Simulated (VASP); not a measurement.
Calculation: AM05 GGA, VASP's PBE PAW potentials (set 64) (plane waves; VASP).

Input for VASP

POSCAR:
```
TiSe2
1.0
  1.7417133307  -3.0167360481   0.0000000000
  1.7417133307   3.0167360481   0.0000000000
  0.0000000000   0.0000000000   6.0506699381
Ti Se
1 2
Cartesian
  0.0000000000   0.0000000000   0.0000000000
  1.7417133307   1.0055806939   1.5405107181
  1.7417133307  -1.0055806939   4.5101592200
```

### KPOINTS
```
kpoints
0
Gamma
 11 11 6
0 0 0
```

**INCAR**
```
SYSTEM = TiSe2
PREC = Accurate
ENCUT = 520
EDIFF = 1E-7
NELM = 100
ALGO = Normal
LREAL = .FALSE.
LASPH = .TRUE.
ISMEAR = -5
GGA = AM
LMAXMIX = 4
LWAVE = .FALSE.
LCHARG = .TRUE.
LORBIT = 11
NEDOS = 601
ISIF = 2
LEFG = .TRUE.
```

POTCAR, in this order: Ti_sv Se (PBE.64 set). Program: vasp_std.

Output of the run:

OSZICAR:
```
       N       E                     dE             d eps       ncg     rms          rms(c)
DAV:   1     0.200659265761E+03    0.20066E+03   -0.11732E+04  2688   0.148E+03
DAV:   2    -0.765979590862E+00   -0.20143E+03   -0.19993E+03  2928   0.369E+02
DAV:   3    -0.210522545685E+02   -0.20286E+02   -0.20199E+02  4280   0.104E+02
DAV:   4    -0.215880496845E+02   -0.53580E+00   -0.53559E+00  3240   0.175E+01
DAV:   5    -0.216125857179E+02   -0.24536E-01   -0.24534E-01  4360   0.313E+00    0.129E+01
DAV:   6    -0.202242117798E+02    0.13884E+01   -0.44019E+01  3616   0.493E+01    0.107E+01
DAV:   7    -0.189378449481E+02    0.12864E+01   -0.27083E+01  3792   0.344E+01    0.495E+00
DAV:   8    -0.187084439568E+02    0.22940E+00   -0.38980E+00  3368   0.149E+01    0.204E+00
DAV:   9    -0.186537001445E+02    0.54744E-01   -0.47600E-01  3416   0.522E+00    0.374E-01
DAV:  10    -0.186547532737E+02   -0.10531E-02   -0.14896E-02  2880   0.110E+00    0.227E-01
DAV:  11    -0.186559612263E+02   -0.12080E-02   -0.19186E-02  4032   0.903E-01    0.199E-01
DAV:  12    -0.186548814051E+02    0.10798E-02   -0.39336E-03  3752   0.418E-01    0.425E-02
DAV:  13    -0.186549070834E+02   -0.25678E-04   -0.65110E-05  2896   0.710E-02    0.251E-02
DAV:  14    -0.186548284063E+02    0.78677E-04   -0.86623E-05  4168   0.592E-02    0.402E-03
DAV:  15    -0.186548305415E+02   -0.21352E-05   -0.28169E-06  2864   0.131E-02    0.201E-03
DAV:  16    -0.186548289347E+02    0.16068E-05   -0.33537E-07  3360   0.359E-03    0.133E-03
DAV:  17    -0.186548307697E+02   -0.18350E-05   -0.72948E-08  1648   0.183E-03    0.498E-04
DAV:  18    -0.186548309096E+02   -0.13992E-06   -0.10514E-08  1600   0.912E-04    0.230E-04
DAV:  19    -0.186548311763E+02   -0.26667E-06   -0.43403E-09  1536   0.555E-04    0.118E-04
DAV:  20    -0.186548310044E+02    0.17182E-06   -0.14333E-09  1456   0.319E-04    0.625E-05
DAV:  21    -0.186548311192E+02   -0.11478E-06   -0.64488E-10  1480   0.206E-04    0.335E-05
DAV:  22    -0.186548310861E+02    0.33098E-07   -0.21783E-10  1424   0.123E-04
   1 F= -.18654831E+02 E0= -.18654831E+02  d E =0.000000E+00
```

OUTCAR:
```
------------------------ aborting loop because EDIFF is reached ----------------------------------------
  FORCE on cell =-STRESS in cart. coord.  units (eV):
  Direction    XX          YY          ZZ          XY          YZ          ZX
  --------------------------------------------------------------------------------------
  Total       -0.0209575     -0.0209575      0.1869530      0.0000000      0.0000000      0.0000000
  in kB       -0.5280833     -0.5280833      4.7108110      0.0000000      0.0000000      0.0000000
  external PRESSURE =       1.2182148 kB  Pullay stress =       0.0000000 kB
  volume of cell :       63.58
      direct lattice vectors                 reciprocal lattice vectors
     1.741713331 -3.016736048  0.000000000     0.287073648 -0.165742044  0.000000000
     1.741713331  3.016736048  0.000000000     0.287073648  0.165742044  0.000000000
     0.000000000  0.000000000  6.050669938     0.000000000  0.000000000  0.165270955
  FREE ENERGIE OF THE ION-ELECTRON SYSTEM (eV)
  ---------------------------------------------------
  free  energy   TOTEN  =       -18.6548310861 eV

  energy  without entropy=      -18.6548310861  energy(sigma->0) =      -18.65483109

 total charge

# of ion       s       p       d       tot
------------------------------------------
    1        2.184   6.171   1.862  10.217
    2        1.473   2.354   0.038   3.865
    3        1.473   2.354   0.038   3.865
--------------------------------------------------
tot          5.130  10.880   1.937  17.948

 Electric field gradients after diagonalization (V/A^2)
 (convention: |V_zz| > |V_xx| > |V_yy|)
----------------------------------------------------------------------
 ion       V_xx      V_yy      V_zz     asymmetry (V_yy - V_xx)/ V_zz
----------------------------------------------------------------------
   1      13.121    13.119   -26.239       0.000
   2      16.501    16.501   -33.002       0.000
   3      16.501    16.501   -33.002       0.000
```
(Selected blocks of OUTCAR.)

Without a dispersion term in the relaxation, distances and binding between the weakly bound layers, chains or molecules are unreliable, and so is what depends on them. For a metal the tetrahedron method with Blöchl corrections gives inexact stress and forces.

The compound is TiSe2 in the 1T layered structure. It was relaxed first.
